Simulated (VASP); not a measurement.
## Mo2Se3S: band structure with PBEsol+D3(BJ)

The system is Mo2Se3S.

```
Mo Se S
1.0
     3.19852    0.00000    0.00000
    -1.59926    2.77000    0.00000
     0.00000    0.00000   12.20441
Mo Se S
2 3 1
Direct
  0.66667 0.33333 0.24252
  0.33333 0.66667 0.75249
  0.66667 0.33333 0.61462
  0.33333 0.66667 0.38158
  0.66667 0.33333 0.89064
  0.33333 0.66667 0.11815
```

The cell comes from a database or a generator and needn't be the stable form of this composition.

| Quantity | Value |
| --- | --- |
| Program | VASP 6.6.1 |
| Task | band structure |
| Functional | PBEsol |
| Dispersion | D3(BJ) |
| Potentials or basis | VASP PAW PBE potentials, release 64 (Mo_sv, Se, S) |
| Cutoff | 520 eV |
| k mesh | 9 × 9 × 2 |
| Occupations | gaussian, width 0.02 eV |
| Spin | no spin polarisation |
| Further INCAR settings | ALGO = Normal; EDIFF = 1e-07 |

The pressure is 0.0 GPa, the largest force is 0.008 eV/Å and the band gap on the k mesh is 0.59 eV, indirect (least direct gap 1.34 eV). The band gap along the path is 0.46 eV, indirect (least direct gap 1.34 eV) and the dispersion energy per atom is -0.448 eV.

Forces in eV/Å, atoms in the order of the input:
```
Mo   0.000  0.000  0.003
Mo   0.000  0.000 -0.001
Se   0.000  0.000 -0.005
Se   0.000  0.000  0.007
Se   0.000  0.000  0.003
S    0.000  0.000 -0.008
```

Levels at the corners of the path, in eV from the valence-band top:
```csv
point,band 22,band 23,band 24,band 25,band 26,band 27,band 28,band 29,band 30,band 31
Γ,-1.56,-1.48,-1.48,-0.72,0.00,2.08,2.08,2.41,2.41,2.65
M,-2.53,-1.62,-1.60,-1.34,-0.89,1.42,1.69,1.75,2.21,2.54
M,-2.53,-1.62,-1.60,-1.34,-0.89,1.42,1.69,1.75,2.21,2.54
K,-3.91,-2.63,-2.54,-0.92,-0.46,0.88,1.16,1.30,2.56,2.70
K,-3.91,-2.63,-2.54,-0.92,-0.46,0.88,1.16,1.30,2.56,2.69
Γ,-1.56,-1.48,-1.48,-0.72,0.00,2.08,2.08,2.41,2.41,2.65
Γ,-1.56,-1.48,-1.48,-0.72,0.00,2.08,2.08,2.41,2.41,2.65
A,-2.00,-1.49,-1.49,-0.38,-0.05,2.07,2.07,2.41,2.41,2.70
A,-2.00,-1.49,-1.49,-0.38,-0.05,2.07,2.07,2.41,2.41,2.70
L,-2.74,-1.54,-1.54,-1.35,-0.97,1.42,1.74,1.87,2.09,2.93
L,-2.74,-1.54,-1.54,-1.35,-0.97,1.42,1.74,1.87,2.09,2.93
H,-3.33,-3.02,-2.86,-0.89,-0.57,0.88,1.32,1.81,1.91,2.64
H,-3.33,-3.02,-2.86,-0.89,-0.57,0.88,1.32,1.81,1.91,2.64
A,-2.00,-1.49,-1.49,-0.38,-0.05,2.07,2.07,2.41,2.41,2.70
L,-2.74,-1.54,-1.54,-1.35,-0.97,1.42,1.74,1.87,2.09,2.93
M,-2.53,-1.62,-1.60,-1.34,-0.89,1.42,1.69,1.75,2.21,2.54
K,-3.91,-2.63,-2.54,-0.92,-0.46,0.88,1.16,1.30,2.56,2.69
H,-3.33,-3.02,-2.86,-0.89,-0.57,0.88,1.32,1.81,1.91,2.64
```

Run time: 2.9 min on 1 thread of Intel(R) Xeon(R) 6975P-C (Granite Rapids) (shared host), peak memory 0.3 GiB.

Caveat: the PAW data sets were made with another functional, which shifts forces and pressure a little; the mesh misses the band edges, which the band path finds closer together. PBEsol gaps usually lie below the measured ones, often by a third to a half.
